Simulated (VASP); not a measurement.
Set up this calculation in VASP 6.6.1, as the native input.

```yaml
Task: single point
Functional: PBE
Potentials_or_basis: VASP PAW PBE potentials, release 64 (Cl, Se, Nb_sv, I)
Cutoff: 520 eV
k_mesh: 3 × 3 × 2
Occupations: gaussian, width 0.1 eV
Spin: no spin polarisation
Dipole_correction: no
Further_INCAR_settings: ALGO = Fast; EDIFF = 1e-06; NBANDS = 54
```

The structure of Nb2Se4ICl4 (a cell with a defect) lies in POSCAR:

```
Nb2Se4ICl4
1.0
    6.4145590000      0.0556940000      0.0203360000
   -3.1527670000      5.8763840000     -0.0543740000
   -2.6337800000      1.7722240000      6.7723390000
Cl Se Nb I
4 4 2 1
Direct
    0.6009575351      0.3691816712      0.2281207145
    0.4397807286      0.6383804641      0.7971408281
    0.1236130159      0.5285431908      0.1869671930
    0.7944473393      0.4737578458      0.7735506489
    0.9284838212      0.1324044466      0.6598018369
    0.0730562002      0.8633218132      0.3317231446
    0.3058992147      0.0401527105      0.8428830124
    0.7426027374      0.9576274820      0.1512972796
    0.1391568612      0.2297584772      0.9977066998
    0.8448195532      0.7265051992     -0.0004118602
    0.5106794154      0.9299914480      0.4156068056
```

The cell was built by a generator and needn't be a form met in nature.

These files were run (other wordings do the same):

INCAR

```
PREC = Accurate
ENCUT = 520
EDIFF = 1E-6
ISMEAR = 0
SIGMA = 0.1
LREAL = F
LASPH = T
NELM = 100
ALGO = Fast
ISIF = 2
LWAVE = F
LCHARG = F
GGA = PE
NBANDS = 54
```

KPOINTS

```
regular mesh
0
Gamma
  3 3 2
```

Potentials or basis: VASP PAW PBE potentials, release 64 (Cl, Se, Nb_sv, I).

Run with:

```console
$ cat potpaw_PBE.64/Cl/POTCAR potpaw_PBE.64/Se/POTCAR potpaw_PBE.64/Nb_sv/POTCAR potpaw_PBE.64/I/POTCAR > POTCAR
$ mpirun -np 1 vasp_std > vasp.out
```

It gave:

The pressure is 5.7 GPa. The largest force is 3.161 eV/Å and the band gap on the k mesh is none (metal or under the smearing width).

Caveat: the k mesh is coarse (spacing up to 0.46 Å⁻¹), so the values aren't converged; an odd number of electrons without spin polarisation forces a metal; a magnetic or distorted state may lie lower.

Wall time 3.7 min on 1 thread of Intel(R) Xeon(R) 6975P-C (Granite Rapids), on a shared host, peak memory 0.43 GiB.
